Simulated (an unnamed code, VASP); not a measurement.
# AlGaO3: VASP beside the unnamed code

Aim: how closely do two programs agree when they are given the same cell, functional and k mesh? The cell is generated by rule, not measured, and may not be a known phase. The cell is taken from a series of runs on this material, whose earlier steps may have relaxed, scaled, displaced or heated it; both programs get it as it stands.

Method: plane waves, with VASP 6.6.1 beside it; LDA, in the unnamed code.

The structure was built from a prototype and need not be the compound's stable phase.

## 1. Starting point

It takes space group R32 (No. 155, trigonal). The conventional cell has a = 4.843 Å, b = 4.843 Å, c = 13.094 Å, α = 90.00°, β = 90.00°, γ = 120.00°. Nearest to O lie 2 Al at 1.86 Å and 2 Ga at 2.05 Å. O has 2 Ga at 1.90 Å and 2 Al at 1.96 Å nearest. Al has 6 O at 1.86 to 1.96 Å nearest. Nearest to Ga lie 6 O at 1.90 to 2.05 Å. Farther neighbours and most contacts between anions are not listed.

As a file:

```
O Al Ga
1.0
     2.42155    1.39808    4.36479
    -2.42155    1.39808    4.36479
     0.00000   -2.79617    4.36479
O Al Ga
6 2 2
Direct
  0.56585 0.93415 0.25000
  0.25000 0.56585 0.93415
  0.93415 0.25000 0.56585
  0.45612 0.04388 0.75000
  0.75000 0.45612 0.04388
  0.04388 0.75000 0.45612
  0.64691 0.64691 0.64691
  0.85309 0.85309 0.85309
  0.35458 0.35458 0.35458
  0.14542 0.14542 0.14542
```

## 2. VASP: zone-centre phonons, LDA

Second derivatives magnify differences that forces hide, and they need a tight electronic threshold.

Lines of VASP's logs that name or quote its potential files are left out.

Input file INCAR:

```
SYSTEM = AlGaO3
PREC = Accurate
ENCUT = 600
EDIFF = 1E-08
NELM = 120
ISMEAR = 0
SIGMA = 0.01
LREAL = .FALSE.
ALGO = Normal
GGA = CA
NBANDS = 44
LORBIT = 11
LWAVE = .FALSE.
LCHARG = .FALSE.
ISIF = 2
IBRION = 8
LEPSILON = .TRUE.
LASPH = .TRUE.
GGA_COMPAT = .FALSE.
EFERMI = MIDGAP
KPAR = 2
```

Input file POSCAR:

```
AlGaO3
1.0
    2.4215501424      1.3980826266      4.3647922696
   -2.4215501424      1.3980826266      4.3647922696
    0.0000000000     -2.7961652531      4.3647922696
O Al Ga
6 2 2
Direct
    0.5658537252      0.9341462748      0.2500000000
    0.2500000000      0.5658537252      0.9341462748
    0.9341462748      0.2500000000      0.5658537252
    0.4561198406      0.0438801594      0.7500000000
    0.7500000000      0.4561198406      0.0438801594
    0.0438801594      0.7500000000      0.4561198406
    0.6469140749      0.6469140749      0.6469140749
    0.8530859251      0.8530859251      0.8530859251
    0.3545830393      0.3545830393      0.3545830393
    0.1454169607      0.1454169607      0.1454169607
```

Input file KPOINTS:

```
Automatic mesh
0
Gamma
6 6 6
0 0 0
```

The projector-augmented-wave data sets are O, Al and Ga_d (LDA family, release 64).

Run with:

```sh
mpirun -np 2 vasp_std
```

Numbers of over 12 decimals in the logs are rounded to 6 here.

The program printed:

```text
[banner, memory and clock lines left out]
running    2 mpi-ranks, on    1 nodes
 distrk:  each k-point on    1 cores,    2 groups
 distr:  one band on    1 cores,    1 groups

 POSCAR found type information on POSCAR O AlGa
 POSCAR found :  3 types and      10 ions
 LDA part: xc-table for (Slater(with rela. corr.)+CA(PZ))
 , standard interpolation
 POSCAR, INCAR and KPOINTS ok, starting setup
 FFT: planning ... GRIDC
 FFT: planning ... GRID_SOFT
 FFT: planning ... GRID
 WAVECAR not read
 entering main loop
       N       E                     dE             d eps       ncg     rms          rms(c)
DAV:   1     0.859321246787E+03    0.85932E+03   -0.35038E+04  3288   0.266E+03
DAV:   2     0.669314476259E+02   -0.79239E+03   -0.73783E+03  3136   0.707E+02
DAV:   3    -0.755821864423E+02   -0.14251E+03   -0.13974E+03  3060   0.220E+02
DAV:   4    -0.841645281906E+02   -0.85823E+01   -0.84980E+01  3588   0.582E+01
DAV:   5    -0.844123640157E+02   -0.24784E+00   -0.24712E+00  3628   0.988E+00    0.173E+01
DAV:   6    -0.756965241722E+02    0.87158E+01   -0.28974E+01  4812   0.654E+01    0.511E+00
DAV:   7    -0.757109440221E+02   -0.14420E-01   -0.26213E+00  3296   0.905E+00    0.327E+00
DAV:   8    -0.756104026227E+02    0.10054E+00   -0.40714E-01  3712   0.443E+00    0.889E-01
DAV:   9    -0.755913659304E+02    0.19037E-01   -0.79773E-02  4320   0.294E+00    0.191E-01
DAV:  10    -0.755916525740E+02   -0.28664E-03   -0.85663E-03  3272   0.509E-01    0.996E-02
DAV:  11    -0.755916637806E+02   -0.11207E-04   -0.41574E-04  3872   0.132E-01    0.548E-02
DAV:  12    -0.755916423186E+02    0.21462E-04   -0.77842E-05  3908   0.646E-02    0.272E-02
DAV:  13    -0.755916385997E+02    0.37189E-05   -0.16583E-05  3584   0.304E-02    0.102E-02
DAV:  14    -0.755916366508E+02    0.19489E-05   -0.95031E-06  4228   0.317E-02    0.211E-03
DAV:  15    -0.755916367522E+02   -0.10141E-06   -0.17570E-06  3448   0.841E-03    0.150E-03
DAV:  16    -0.755916367350E+02    0.17229E-07   -0.98018E-08  3612   0.301E-03    0.595E-04
DAV:  17    -0.755916367315E+02    0.35125E-08   -0.22825E-08  2084   0.128E-03
   1 F= -.75591637E+02 E0= -.75591637E+02  d E =0.000000E+00
 Linear response reoptimize wavefunctions to high precision
DAV:   1    -0.755916367319E+02   -0.37107E-09   -0.14068E-08  2752   0.841E-04
DAV:   2    -0.755916367319E+02   -0.20918E-10   -0.14403E-09  1780   0.284E-04
DAV:   3    -0.755916367320E+02   -0.16098E-09   -0.33719E-10  1784   0.139E-04
 Linear response G [H, r] |phi>, progress :
  Direction:   1
       N       E                     dE             d eps       ncg     rms
RMM:   1    -0.199055498527E+03   -0.19906E+03    0.27882E+02  4238   0.303E+02
RMM:   2    -0.204840767429E+03   -0.57853E+01   -0.27278E+02  5548   0.659E+01
RMM:   3    -0.206634842739E+03   -0.17941E+01   -0.12400E+01  5976   0.189E+01
RMM:   4    -0.206823317110E+03   -0.18847E+00   -0.91587E-01  6125   0.486E+00
RMM:   5    -0.206837174216E+03   -0.13857E-01   -0.67379E-02  6231   0.138E+00
RMM:   6    -0.206839250233E+03   -0.20760E-02   -0.17884E-03  6227   0.421E-01
RMM:   7    -0.206839755877E+03   -0.50564E-03    0.25757E-03  6341   0.145E-01
RMM:   8    -0.206840007579E+03   -0.25170E-03    0.12641E-03  6267   0.554E-02
RMM:   9    -0.206840090232E+03   -0.82654E-04    0.60908E-04  6347   0.262E-02
RMM:  10    -0.206840138406E+03   -0.48174E-04    0.15548E-04  6289   0.169E-02
RMM:  11    -0.206840136036E+03    0.23699E-05    0.19939E-04  6345   0.139E-02
RMM:  12    -0.206840132388E+03    0.36484E-05    0.29359E-04  6330   0.131E-02
RMM:  13    -0.206840135311E+03   -0.29236E-05    0.27935E-04  6413   0.128E-02
RMM:  14    -0.206840120330E+03    0.14981E-04    0.39543E-04  6469   0.127E-02
 Linear response G [H, r] |phi>, progress :
  Direction:   2
       N       E                     dE             d eps       ncg     rms
RMM:   1    -0.201738899946E+03   -0.20174E+03    0.25406E+02  4197   0.302E+02
RMM:   2    -0.206112130946E+03   -0.43732E+01   -0.27927E+02  5600   0.674E+01
RMM:   3    -0.208334076875E+03   -0.22219E+01   -0.12306E+01  6018   0.191E+01
RMM:   4    -0.208610964110E+03   -0.27689E+00   -0.10397E+00  6116   0.480E+00
RMM:   5    -0.208618891621E+03   -0.79275E-02   -0.11046E-01  6228   0.138E+00
RMM:   6    -0.208619623528E+03   -0.73191E-03   -0.27591E-02  6208   0.428E-01
RMM:   7    -0.208618945455E+03    0.67807E-03   -0.10603E-02  6364   0.153E-01
RMM:   8    -0.208618014858E+03    0.93060E-03    0.66638E-05  6253   0.572E-02
RMM:   9    -0.208618120827E+03   -0.10597E-03   -0.78893E-04  6363   0.266E-02
RMM:  10    -0.208618033586E+03    0.87241E-04    0.10684E-04  6298   0.167E-02
RMM:  11    -0.208618065712E+03   -0.32126E-04   -0.20736E-04  6365   0.138E-02
RMM:  12    -0.208618032933E+03    0.32778E-04    0.10761E-04  6352   0.129E-02
RMM:  13    -0.208618043940E+03   -0.11006E-04    0.87608E-05  6403   0.125E-02
RMM:  14    -0.208618019588E+03    0.24352E-04    0.47939E-04  6450   0.124E-02
[...]
RMM:   9    -0.364088750751E+00    0.11461E-05   -0.97260E-08 21602   0.657E-04    0.626E-05
RMM:  10    -0.364089238587E+00   -0.48784E-06    0.44973E-08 21382   0.398E-04    0.222E-05
RMM:  11    -0.364089325258E+00   -0.86671E-07    0.42363E-08 21565   0.321E-04    0.704E-06
RMM:  12    -0.364089271989E+00    0.53269E-07    0.83441E-08 22514   0.282E-04    0.243E-06
[...]
RMM:  11    -0.868876665693E-02   -0.13845E-07   -0.25830E-08 22016   0.700E-05    0.487E-06
RMM:  12    -0.868877130854E-02   -0.46516E-08   -0.86810E-08 22149   0.614E-05    0.213E-06
 first order change of Fermi-energy  -0.68161E-02
 force on displaced ion       7 direction 1 : -19.150   0.000  -0.000
 Born effective charge ion    7 direction 1 :   3.053   0.159  -0.000
 Linear response progress:
  Degree of freedom:   8/ 10
       N       E                     dE             d eps       ncg     rms          rms(c)
RMM:   1    -0.127176689056E-01   -0.12718E-01    0.36058E-02  9893   0.932E-01
RMM:   2    -0.875017919615E-02    0.39675E-02   -0.31509E-03  6877   0.291E-01    0.796E-02
RMM:   3    -0.854385685230E-02    0.20632E-03   -0.25184E-04  7446   0.918E-02    0.451E-02
RMM:   4    -0.844936135801E-02    0.94495E-04   -0.12553E-04  7461   0.554E-02    0.102E-02
RMM:   5    -0.843922102537E-02    0.10140E-04   -0.10097E-05  7519   0.167E-02    0.425E-03
RMM:   6    -0.843347394215E-02    0.57471E-05   -0.69791E-07  7125   0.703E-03    0.201E-03
RMM:   7    -0.843217152399E-02    0.13024E-05    0.63960E-09  7405   0.264E-03    0.631E-04
RMM:   8    -0.843243166630E-02   -0.26014E-06    0.18361E-07  7407   0.109E-03    0.318E-04
RMM:   9    -0.843237904052E-02    0.52626E-07    0.69394E-08  7340   0.536E-04    0.863E-05
RMM:  10    -0.843246458027E-02   -0.85540E-07    0.46187E-08  7658   0.176E-04    0.357E-05
RMM:  11    -0.843247906689E-02   -0.14487E-07    0.31114E-08  7351   0.103E-04    0.140E-05
RMM:  12    -0.843248641847E-02   -0.73516E-08   -0.82396E-09  7815   0.727E-05    0.480E-06
 first order change of Fermi-energy  -0.49922E-01
 force on displaced ion       7 direction 3 :  -0.000  -0.000 -17.795
 Born effective charge ion    7 direction 3 :   0.000   0.000   2.938
 Linear response progress:
  Degree of freedom:   9/ 10
       N       E                     dE             d eps       ncg     rms          rms(c)
RMM:   1    -0.171557305029E+00   -0.17156E+00    0.37048E-01 11250   0.765E+00
RMM:   2    -0.167330564902E+00    0.42267E-02   -0.57418E-02 19987   0.146E+00    0.772E-02
RMM:   3    -0.167485247785E+00   -0.15468E-03   -0.36962E-03 20524   0.333E-01    0.489E-02
RMM:   4    -0.167057048209E+00    0.42820E-03   -0.27945E-04 21565   0.112E-01    0.169E-02
RMM:   5    -0.166876200210E+00    0.18085E-03   -0.28043E-05 21945   0.396E-02    0.346E-03
RMM:   6    -0.166869832093E+00    0.63681E-05    0.25944E-05 22415   0.135E-02    0.165E-03
RMM:   7    -0.166874839165E+00   -0.50071E-05    0.10552E-05 22499   0.536E-03    0.447E-04
RMM:   8    -0.166876218992E+00   -0.13798E-05   -0.49016E-07 22727   0.237E-03    0.152E-04
RMM:   9    -0.166875785622E+00    0.43337E-06    0.24493E-06 22821   0.116E-03    0.703E-05
RMM:  10    -0.166875921279E+00   -0.13566E-06    0.13865E-06 22725   0.651E-04    0.303E-05
RMM:  11    -0.166875995165E+00   -0.73886E-07    0.46466E-07 22766   0.421E-04    0.911E-06
RMM:  12    -0.166875998935E+00   -0.37691E-08    0.27629E-07 22927   0.308E-04    0.290E-06
RMM:  13    -0.166875994627E+00    0.43073E-08    0.22866E-07 23116   0.253E-04    0.254E-06
RMM:  14    -0.166875995934E+00   -0.13071E-08    0.19187E-07 23391   0.224E-04    0.146E-06
RMM:  15    -0.166875994637E+00    0.12972E-08    0.24654E-07 23657   0.208E-04    0.743E-07
RMM:  16    -0.166875994002E+00    0.63554E-09    0.22200E-07 24047   0.199E-04    0.139E-06
RMM:  17    -0.166875994029E+00   -0.27428E-10    0.25164E-07 24358   0.194E-04    0.810E-07
RMM:  18    -0.166875995453E+00   -0.14240E-08    0.23574E-07 24752   0.191E-04    0.500E-07
RMM:  19    -0.166875994741E+00    0.71180E-09    0.24668E-07 25062   0.189E-04    0.257E-07
RMM:  20    -0.166875997501E+00   -0.27600E-08    0.20097E-07 25386   0.188E-04    0.221E-07
RMM:  21    -0.166875998680E+00   -0.11787E-08    0.20931E-07 25650   0.188E-04    0.654E-08
 first order change of Fermi-energy   0.20376E-01
 force on displaced ion       9 direction 1 : -19.382  -0.001  -0.000
 Born effective charge ion    9 direction 1 :   3.142  -0.070   0.000
 Linear response progress:
  Degree of freedom:  10/ 10
       N       E                     dE             d eps       ncg     rms          rms(c)
RMM:   1    -0.169017812611E+00   -0.16902E+00    0.43471E-01  4043   0.772E+00
RMM:   2    -0.167033344107E+00    0.19845E-02   -0.59596E-02  7045   0.149E+00    0.759E-02
RMM:   3    -0.166933139898E+00    0.10020E-03   -0.38968E-03  7278   0.340E-01    0.508E-02
RMM:   4    -0.166522144770E+00    0.41100E-03   -0.45657E-04  7704   0.115E-01    0.203E-02
RMM:   5    -0.166269059490E+00    0.25309E-03   -0.99717E-05  7755   0.479E-02    0.434E-03
RMM:   6    -0.166269391161E+00   -0.33167E-06   -0.15906E-05  7733   0.163E-02    0.220E-03
RMM:   7    -0.166271203582E+00   -0.18124E-05   -0.59327E-06  7925   0.646E-03    0.760E-04
RMM:   8    -0.166272871200E+00   -0.16676E-05   -0.15551E-06  7913   0.244E-03    0.190E-04
RMM:   9    -0.166271876103E+00    0.99510E-06   -0.57919E-07  7751   0.128E-03    0.119E-04
RMM:  10    -0.166272080480E+00   -0.20438E-06   -0.34483E-07  8045   0.658E-04    0.634E-05
RMM:  11    -0.166272155850E+00   -0.75370E-07   -0.52486E-07  7878   0.398E-04    0.155E-05
RMM:  12    -0.166272120845E+00    0.35005E-07   -0.18758E-07  7911   0.291E-04    0.760E-06
RMM:  13    -0.166272125321E+00   -0.44761E-08   -0.26259E-07  8123   0.236E-04    0.354E-06
RMM:  14    -0.166272112319E+00    0.13001E-07   -0.21811E-07  8223   0.211E-04    0.131E-06
RMM:  15    -0.166272114698E+00   -0.23787E-08   -0.18016E-07  8324   0.197E-04    0.136E-06
RMM:  16    -0.166272118974E+00   -0.42764E-08   -0.22789E-07  8493   0.190E-04    0.261E-07
RMM:  17    -0.166272111583E+00    0.73912E-08   -0.13896E-07  8637   0.186E-04    0.227E-07
RMM:  18    -0.166272109376E+00    0.22076E-08   -0.12490E-07  8778   0.184E-04    0.488E-07
RMM:  19    -0.166272110157E+00   -0.78129E-09   -0.12907E-07  8924   0.183E-04    0.393E-07
RMM:  20    -0.166272110119E+00    0.37645E-10   -0.11946E-07  9016   0.182E-04    0.312E-07
RMM:  21    -0.166272108976E+00    0.11435E-08   -0.11461E-07  9116   0.181E-04    0.341E-07
RMM:  22    -0.166272111555E+00   -0.25791E-08   -0.12092E-07  9212   0.181E-04    0.565E-08
 first order change of Fermi-energy  -0.12944E+00
 force on displaced ion       9 direction 3 :   0.000  -0.000 -15.494
 Born effective charge ion    9 direction 3 :   0.000   0.000   3.178
 Born effective charges drift removed
 Linear response finished
```

[end of part 1 of 3]

[Lines on the potential files, build, host, timing and source positions are cut from VASP's logs without a mark.]

[Logs are printed without paths, hosts, clocks, repeated set-up lines and the standing remarks that a program may print on its own settings, such as how far it seeks lower states.]

[Hosts, paths, dates, database ids (printed as entryN), source tags and the programs' standing remarks are cut or masked in the printed files.]

[VASP runs that did not converge can be left out without a line of their own.]
